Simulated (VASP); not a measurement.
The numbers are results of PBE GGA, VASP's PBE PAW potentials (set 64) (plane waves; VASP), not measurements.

The input files of a VASP run:

**INCAR**
```
SYSTEM = Pb(211) slab
PREC = Normal
ENCUT = 400
EDIFF = 1E-5
NELM = 100
ALGO = Normal
LREAL = .FALSE.
LASPH = .TRUE.
ISMEAR = 1
SIGMA = 0.1
GGA = PE
LMAXMIX = 4
LWAVE = .TRUE.
LCHARG = .FALSE.
NELMIN = 4
LDIPOL = .TRUE.
IDIPOL = 3
DIPOL = 0.5 0.5 0.5
IBRION = 2
ISIF = 2
NSW = 50
EDIFFG = -0.03
```

**KPOINTS**
```
Automatic mesh
0
Gamma
4 8 1
0 0 0
```

POSCAR:
```
Pb(211) slab
1
    8.7107112967    -0.0000000000    -0.0000000000
   -0.0000000000     3.5561336420     0.0000000000
    0.0000000000     0.0000000000    25.5054654599
Pb
10
Direct
  0.0000000000   0.2500000000   0.3188800000
  0.3333330000   0.7500000000   0.3591290000
  0.6666670000   0.2500000000   0.3993780000
  0.0000000000   0.7500000000   0.4396270000
  0.3333330000   0.2500000000   0.4798760000
  0.6666670000   0.7500000000   0.5201240000
  0.0000000000   0.2500000000   0.5603730000
  0.3333330000   0.7500000000   0.6006220000
  0.6666670000   0.2500000000   0.6408710000
  0.0000000000   0.7500000000   0.6811200000
```

POTCAR, in this order: Pb_d (PBE.64 set). Program: vasp_std.

The resulting files:

### OSZICAR
```
...
DAV:   3    -0.345037807615E+02   -0.13895E-01   -0.16781E-01  3864   0.329E+00    0.398E-01
DAV:   4    -0.345040408051E+02   -0.26004E-03   -0.95736E-03  3628   0.815E-01    0.274E-01
DAV:   5    -0.345043076389E+02   -0.26683E-03   -0.16771E-03  3452   0.333E-01    0.120E-01
DAV:   6    -0.345043859741E+02   -0.78335E-04   -0.21221E-04  3404   0.312E-01    0.298E-02
DAV:   7    -0.345044237692E+02   -0.37795E-04   -0.29893E-04  3424   0.117E-01    0.169E-02
DAV:   8    -0.345044270344E+02   -0.32652E-05   -0.16754E-05  1592   0.569E-02
   5 F= -.34504427E+02 E0= -.34502953E+02  d E =-.156572E+00
       N       E                     dE             d eps       ncg     rms          rms(c)
DAV:   1    -0.344998927145E+02    0.45311E-02   -0.25228E+00  2748   0.488E+00    0.140E-01
DAV:   2    -0.345051807464E+02   -0.52880E-02   -0.56561E-02  3632   0.150E+00    0.636E-02
DAV:   3    -0.345051430177E+02    0.37729E-04   -0.80002E-04  3884   0.376E-01    0.404E-02
DAV:   4    -0.345051282763E+02    0.14741E-04   -0.15347E-04  3472   0.989E-02    0.245E-02
DAV:   5    -0.345051304730E+02   -0.21968E-05   -0.22270E-05  1576   0.471E-02
   6 F= -.34505130E+02 E0= -.34503618E+02  d E =-.157275E+00
       N       E                     dE             d eps       ncg     rms          rms(c)
DAV:   1    -0.344971724002E+02    0.79559E-02   -0.75570E+00  2828   0.850E+00    0.259E-01
DAV:   2    -0.345147227639E+02   -0.17550E-01   -0.18979E-01  3648   0.283E+00    0.135E-01
DAV:   3    -0.345145315092E+02    0.19125E-03   -0.22462E-03  3608   0.513E-01    0.882E-02
DAV:   4    -0.345144299170E+02    0.10159E-03   -0.42612E-04  3000   0.156E-01    0.501E-02
DAV:   5    -0.345144135359E+02    0.16381E-04   -0.81848E-05  2708   0.750E-02    0.262E-02
DAV:   6    -0.345144163751E+02   -0.28392E-05   -0.42824E-05  2432   0.930E-02
   7 F= -.34514416E+02 E0= -.34513295E+02  d E =-.928590E-02
       N       E                     dE             d eps       ncg     rms          rms(c)
DAV:   1    -0.342783940744E+02    0.23602E+00   -0.67628E+01  2828   0.263E+01    0.881E-01
DAV:   2    -0.345350994761E+02   -0.25671E+00   -0.26873E+00  3628   0.895E+00    0.411E-01
DAV:   3    -0.345342233586E+02    0.87612E-03   -0.24967E-02  3928   0.168E+00    0.277E-01
DAV:   4    -0.345334663005E+02    0.75706E-03   -0.31395E-03  3172   0.405E-01    0.175E-01
DAV:   5    -0.345333242611E+02    0.14204E-03   -0.60359E-04  3084   0.205E-01    0.103E-01
DAV:   6    -0.345332902991E+02    0.33962E-04   -0.44118E-04  2944   0.339E-01    0.203E-02
DAV:   7    -0.345333224657E+02   -0.32167E-04   -0.24415E-04  2792   0.115E-01    0.121E-02
DAV:   8    -0.345333170042E+02    0.54616E-05   -0.33530E-05  2060   0.614E-02
   8 F= -.34533317E+02 E0= -.34533452E+02  d E =-.281865E-01
       N       E                     dE             d eps       ncg     rms          rms(c)
DAV:   1    -0.334614435114E+02    0.10719E+01   -0.27832E+02  2980   0.581E+01    0.147E+00
DAV:   2    -0.345130670412E+02   -0.10516E+01   -0.10714E+01  3536   0.155E+01    0.600E-01
DAV:   3    -0.345184012876E+02   -0.53342E-02   -0.10789E-01  3936   0.276E+00    0.425E-01
DAV:   4    -0.345178512939E+02    0.54999E-03   -0.78197E-03  3696   0.619E-01    0.287E-01
DAV:   5    -0.345179514833E+02   -0.10019E-03   -0.13167E-03  2908   0.334E-01    0.153E-01
DAV:   6    -0.345180086609E+02   -0.57178E-04   -0.80568E-04  2988   0.549E-01    0.260E-02
DAV:   7    -0.345180648864E+02   -0.56226E-04   -0.38177E-04  3332   0.147E-01    0.187E-02
DAV:   8    -0.345180595600E+02    0.53264E-05   -0.74173E-05  2476   0.104E-01
   9 F= -.34518060E+02 E0= -.34519555E+02  d E =-.129291E-01
       N       E                     dE             d eps       ncg     rms          rms(c)
DAV:   1    -0.339255691476E+02    0.59250E+00   -0.14937E+02  2820   0.407E+01    0.121E+00
DAV:   2    -0.345355094179E+02   -0.60994E+00   -0.62798E+00  3596   0.126E+01    0.553E-01
DAV:   3    -0.345377881331E+02   -0.22787E-02   -0.63290E-02  3916   0.229E+00    0.384E-01
DAV:   4    -0.345369295059E+02    0.85863E-03   -0.44939E-03  3688   0.479E-01    0.259E-01
DAV:   5    -0.345368497568E+02    0.79749E-04   -0.12232E-03  3048   0.298E-01    0.136E-01
DAV:   6    -0.345368808789E+02   -0.31122E-04   -0.49316E-04  3056   0.412E-01    0.325E-02
DAV:   7    -0.345369223306E+02   -0.41452E-04   -0.27135E-04  3000   0.119E-01    0.143E-02
DAV:   8    -0.345369154976E+02    0.68330E-05   -0.37326E-05  2216   0.752E-02
  10 F= -.34536915E+02 E0= -.34537599E+02  d E =-.317850E-01
       N       E                     dE             d eps       ncg     rms          rms(c)
DAV:   1    -0.345323047941E+02    0.46175E-02   -0.25089E+00  2828   0.488E+00    0.126E-01
DAV:   2    -0.345370660576E+02   -0.47613E-02   -0.50727E-02  3620   0.142E+00    0.605E-02
DAV:   3    -0.345370543820E+02    0.11676E-04   -0.73258E-04  3900   0.284E-01    0.392E-02
DAV:   4    -0.345370396125E+02    0.14769E-04   -0.83442E-05  2692   0.654E-02    0.239E-02
DAV:   5    -0.345370388327E+02    0.77987E-06   -0.24300E-05  1568   0.447E-02
  11 F= -.34537039E+02 E0= -.34537892E+02  d E =-.319084E-01
       N       E                     dE             d eps       ncg     rms          rms(c)
DAV:   1    -0.345050997981E+02    0.31940E-01   -0.13438E+01  2824   0.115E+01    0.385E-01
DAV:   2    -0.345430912113E+02   -0.37991E-01   -0.41217E-01  3600   0.423E+00    0.199E-01
DAV:   3    -0.345427026342E+02    0.38858E-03   -0.47700E-03  3368   0.924E-01    0.131E-01
DAV:   4    -0.345425149585E+02    0.18768E-03   -0.67867E-04  3424   0.186E-01    0.907E-02
DAV:   5    -0.345424479740E+02    0.66985E-04   -0.13914E-04  2904   0.976E-02    0.591E-02
DAV:   6    -0.345424083298E+02    0.39644E-04   -0.14275E-04  2968   0.188E-01    0.172E-02
DAV:   7    -0.345424226298E+02   -0.14300E-04   -0.12645E-04  2440   0.850E-02    0.832E-03
DAV:   8    -0.345424191296E+02    0.35002E-05   -0.20414E-05  1464   0.452E-02
  12 F= -.34542419E+02 E0= -.34543378E+02  d E =-.538030E-02
       N       E                     dE             d eps       ncg     rms          rms(c)
DAV:   1    -0.345363983032E+02    0.60243E-02   -0.34981E+00  2828   0.579E+00    0.154E-01
DAV:   2    -0.345434622554E+02   -0.70640E-02   -0.75860E-02  3572   0.177E+00    0.775E-02
DAV:   3    -0.345434443660E+02    0.17889E-04   -0.11438E-03  3928   0.391E-01    0.516E-02
DAV:   4    -0.345434230295E+02    0.21337E-04   -0.14478E-04  3484   0.816E-02    0.344E-02
DAV:   5    -0.345434179002E+02    0.51292E-05   -0.19354E-05  1480   0.391E-02
  13 F= -.34543418E+02 E0= -.34544408E+02  d E =-.637907E-02
       N       E                     dE             d eps       ncg     rms          rms(c)
DAV:   1    -0.345426941833E+02    0.72885E-03   -0.51742E-01  2840   0.222E+00    0.316E-02
DAV:   2    -0.345434745408E+02   -0.78036E-03   -0.79287E-03  3528   0.474E-01    0.152E-02
DAV:   3    -0.345434876045E+02   -0.13064E-04   -0.15285E-04  3828   0.913E-02    0.119E-02
DAV:   4    -0.345434887097E+02   -0.11052E-05   -0.75223E-06  1440   0.240E-02
  14 F= -.34543489E+02 E0= -.34544485E+02  d E =-.644988E-02
       N       E                     dE             d eps       ncg     rms          rms(c)
DAV:   1    -0.345340322125E+02    0.94554E-02   -0.48043E+00  2828   0.677E+00    0.197E-01
DAV:   2    -0.345449087183E+02   -0.10877E-01   -0.11664E-01  3608   0.229E+00    0.100E-01
DAV:   3    -0.345448700336E+02    0.38685E-04   -0.19644E-03  3596   0.544E-01    0.643E-02
DAV:   4    -0.345448237257E+02    0.46308E-04   -0.20119E-04  3572   0.105E-01    0.454E-02
DAV:   5    -0.345448104552E+02    0.13270E-04   -0.46983E-05  2392   0.573E-02    0.286E-02
DAV:   6    -0.345448072823E+02    0.31730E-05   -0.53360E-05  2740   0.123E-01
  15 F= -.34544807E+02 E0= -.34545677E+02  d E =-.131857E-02
```

### OUTCAR
```
------------------------ aborting loop because EDIFF is reached ----------------------------------------
  FORCE on cell =-STRESS in cart. coord.  units (eV):
  Direction    XX          YY          ZZ          XY          YZ          ZX
  --------------------------------------------------------------------------------------
  Total       -1.9038380     -0.5608355     -0.1979701      0.0000000      0.0000000      0.0460672
  in kB       -3.8607851     -1.1373160     -0.4014627      0.0000000      0.0000000      0.0934194
  external PRESSURE =      -1.7998546 kB  Pullay stress =       0.0000000 kB
  volume of cell :      790.07
      direct lattice vectors                 reciprocal lattice vectors
     8.710711297  0.000000000  0.000000000     0.114801187  0.000000000  0.000000000
     0.000000000  3.556133642  0.000000000     0.000000000  0.281204280  0.000000000
     0.000000000  0.000000000 25.505465460     0.000000000  0.000000000  0.039207283
 POSITION                                       TOTAL-FORCE (eV/Angst)
 -----------------------------------------------------------------------------------
      0.07512      0.88903      8.33607        -0.005421     -0.000000      0.001531
      2.75589      2.66710      9.25651         0.004051     -0.000000      0.011695
      5.81933      0.88903     10.16465        -0.001530      0.000000     -0.005780
      8.68528      2.66710     11.21187         0.000291      0.000000      0.003799
      2.89172      0.88903     12.31100        -0.016208      0.000000      0.000058
      5.81899      2.66710     13.19447         0.016208      0.000000     -0.000058
      0.02543      0.88903     14.29359        -0.000291      0.000000     -0.003799
      2.89138      2.66710     15.34082         0.001530      0.000000      0.005780
      5.95482      0.88903     16.24896        -0.004051      0.000000     -0.011695
      8.63559      2.66710     17.16940         0.005421      0.000000     -0.001531
 -----------------------------------------------------------------------------------
    total drift:                                0.000000     -0.000000      0.000000
  FREE ENERGIE OF THE ION-ELECTRON SYSTEM (eV)
  ---------------------------------------------------
  free  energy   TOTEN  =       -34.5448072823 eV

  energy  without entropy=      -34.5474174638  energy(sigma->0) =      -34.54567734

 reached required accuracy - stopping structural energy minimisation
```
(Selected blocks of OUTCAR.)

**CONTCAR**
```
Pb(211) slab
   1.00000000000000
     8.7107112966999996    0.0000000000000000    0.0000000000000000
     0.0000000000000000    3.5561336419999998    0.0000000000000000
     0.0000000000000000    0.0000000000000000   25.5054654599000017
  Pb
    10
Direct
     0.0086240045366243    0.2500000000000000    0.3268345519687812
     0.3163799907206672    0.7500000000000000    0.3629224971324345
     0.6680656313655089    0.2500000000000000    0.3985282455485371
     0.9970804606787543    0.7500000000000000    0.4395869893370045
     0.3319730965283928    0.2500000000000000    0.4826808741046406
     0.6680269034716072    0.7500000000000000    0.5173191258953594
     0.0029195393212456    0.2500000000000000    0.5604130106629955
     0.3319343686344911    0.7500000000000000    0.6014717544514628
     0.6836200092793326    0.2500000000000000    0.6370775028675655
     0.9913759954633757    0.7500000000000000    0.6731654480312188
```

The cell is a thin slab with vacuum, built from Pb (fcc): (211) face.
